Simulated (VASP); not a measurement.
OSZICAR of a VASP run on InAs (space group F-43m):

File OSZICAR:
```
       N       E                     dE             d eps       ncg     rms          rms(c)
DAV:   1     0.674784035162E+02    0.67478E+02   -0.78605E+03   915   0.131E+03
DAV:   2    -0.341949482367E+02   -0.10167E+03   -0.98665E+02   940   0.297E+02
DAV:   3    -0.412777738371E+02   -0.70828E+01   -0.70067E+01  1195   0.848E+01
DAV:   4    -0.414520366237E+02   -0.17426E+00   -0.17389E+00  1028   0.152E+01
DAV:   5    -0.414588303482E+02   -0.67937E-02   -0.67934E-02  1324   0.259E+00    0.616E+00
DAV:   6    -0.380262726272E+02    0.34326E+01   -0.20972E+00  1090   0.365E+01    0.311E+00
DAV:   7    -0.380185616916E+02    0.77109E-02   -0.63187E-01   940   0.122E+01    0.148E+00
DAV:   8    -0.380139877374E+02    0.45740E-02   -0.37118E-01   920   0.791E+00    0.101E+00
DAV:   9    -0.380148979121E+02   -0.91017E-03   -0.22270E-02  1085   0.189E+00    0.739E-01
DAV:  10    -0.380201089184E+02   -0.52110E-02   -0.16253E-01   920   0.441E+00    0.495E-01
DAV:  11    -0.380575064459E+02   -0.37398E-01   -0.50204E-02   910   0.247E+00    0.214E-01
DAV:  12    -0.380583809313E+02   -0.87449E-03   -0.44371E-03   990   0.627E-01    0.205E-01
DAV:  13    -0.380542981584E+02    0.40828E-02   -0.36462E-03   925   0.782E-01    0.157E-01
DAV:  14    -0.380585200936E+02   -0.42219E-02   -0.31009E-03   920   0.602E-01    0.395E-02
DAV:  15    -0.380585455075E+02   -0.25414E-04   -0.55109E-04  1070   0.253E-01    0.445E-02
DAV:  16    -0.380586607648E+02   -0.11526E-03   -0.61980E-05   940   0.981E-02    0.333E-02
DAV:  17    -0.380586820428E+02   -0.21278E-04   -0.21139E-05   955   0.544E-02    0.250E-02
DAV:  18    -0.380586870110E+02   -0.49682E-05   -0.41554E-06  1090   0.220E-02    0.221E-02
DAV:  19    -0.380586782839E+02    0.87271E-05   -0.19783E-05   992   0.402E-02    0.114E-02
DAV:  20    -0.380586826856E+02   -0.44016E-05   -0.54021E-06  1000   0.203E-02    0.472E-03
DAV:  21    -0.380586826085E+02    0.77015E-07   -0.41387E-07   555   0.553E-03
   1 F= -.38058683E+02 E0= -.38058691E+02  d E =-.380587E+02
```

Question: Which electronic solver shows in the log?

Answer: It is blocked Davidson (ALGO = Normal, or the opening steps of other solvers). The INCAR had ALGO = Normal.

Question: Can the final energy be trusted as converged?

Answer: The calculation finished and met its thresholds. It stopped with EDIFF = 1E-6, NELM = 100, NSW = 60 and EDIFFG = -0.01 after 1 ionic step (r2SCAN meta-GGA, plane waves, VASP's PBE PAW potentials (set 64)).

The structure comes from a computed database's InAs entry (F-43m); how it stands against other phases isn't given here. The run was set to relax cell and ions (ISIF = 3), and the starting structure already met the threshold, with a pressure of 0.03 GPa left.
